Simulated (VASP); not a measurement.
Computed with PBEsol GGA, VASP's PBE PAW potentials (set 64) (plane waves; VASP).

The input files of a VASP run:

INCAR:
```
ALGO = Normal
EDIFF = 1E-6
EDIFFG = -0.02
ENCUT = 500
GGA = PS
IBRION = 2
ISIF = 3
ISMEAR = 1
LASPH = T
LCHARG = F
LMAXMIX = 6
LREAL = F
LWAVE = F
NELM = 100
NSW = 40
PREC = Accurate
PSTRESS = 300
SIGMA = 0.1
SYSTEM = HgS
```

POSCAR:
```
HgS
1
    0.0000000000     2.7525903327     2.7525903327
    2.7525903327     0.0000000000     2.7525903327
    2.7525903327     2.7525903327     0.0000000000
Hg S
1 1
Direct
  0.0000000000   0.0000000000   0.0000000000
  0.2500000000   0.2500000000   0.2500000000
```

File KPOINTS:
```
Regular mesh
0
G
 11 11 11
0 0 0
```

POTCAR, in this order: Hg S (PBE.64 set). Program: vasp_std.

Energy and stress use the plane-wave basis of the starting cell. Unless said otherwise, spin-orbit coupling is left out, though it shifts the bands of the heavy elements here.

Problem. What does the run give for the energy per atom (σ→0), volume per atom, band gap (on the k-mesh)?

Solution. 
```yaml
energy per atom (σ→0): -2.213 eV/atom
band gap (on the k-mesh): none (metal, semimetal or under 0.01 eV)
volume_per_atom: 19.64 Å^3/atom
```

**OSZICAR**
```
...
   3 F= 0.29311598E+01 E0= 0.29311061E+01  d E =-.804505E-01
       N       E                     dE             d eps       ncg     rms          rms(c)
DAV:   1    -0.442618333728E+01    0.17002E-01   -0.18595E-02  1491   0.193E+00    0.224E-01
DAV:   2    -0.442532106859E+01    0.86227E-03   -0.19392E-03  1596   0.789E-01    0.123E-01
DAV:   3    -0.442523276605E+01    0.88303E-04   -0.24691E-04  1606   0.196E-01    0.102E-01
DAV:   4    -0.442522627958E+01    0.64865E-05   -0.25174E-05  1566   0.599E-02    0.128E-02
DAV:   5    -0.442522557268E+01    0.70690E-06   -0.63194E-06  1441   0.473E-02
   4 F= 0.29309715E+01 E0= 0.29309182E+01  d E =-.806388E-01
```

The structure was generated: HgS was put into the zinc blende type (F-43m), which need not be its known phase. This run relaxes it under an external pressure of 30 GPa. The F and E0 in OSZICAR's summary lines therefore include the PV term (they are enthalpies per cell), while the energy per atom above leaves it out. Symmetry was kept, so distortions that lower it aren't found.
